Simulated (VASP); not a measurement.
Here is the system:

```
CELL_PARAMETERS angstrom
      4.22147     0.00000     0.00000
     -2.11074     3.65590     0.00000
      0.00000     0.00000     6.81672
ATOMIC_POSITIONS crystal
  Mg 0.66667 0.33333 0.49831
  Mg 0.33333 0.66667 0.99831
  Se 0.66667 0.33333 0.87669
  Se 0.33333 0.66667 0.37669
```

All values below come from PBE GGA, VASP's PBE PAW potentials (set 64) (plane waves; VASP). Run with PREC = Normal, 500 eV cut-off, 5×5×3 Γ-centred mesh, Gaussian smearing of 0.010 eV, potentials Mg_sv_GW Se_GW.

Q: What does the run give for the energy per atom (σ→0)?

A: 
```
Quantity                         Value
---------------------  ---------------
energy per atom (σ→0)  -10.830 eV/atom
```

The absolute energy has meaning only against runs of the same code, potentials and settings.

The structure comes from a computed database's MgSe entry (P6_3mc); how it stands against other phases isn't given here. The cell was not relaxed at this level.
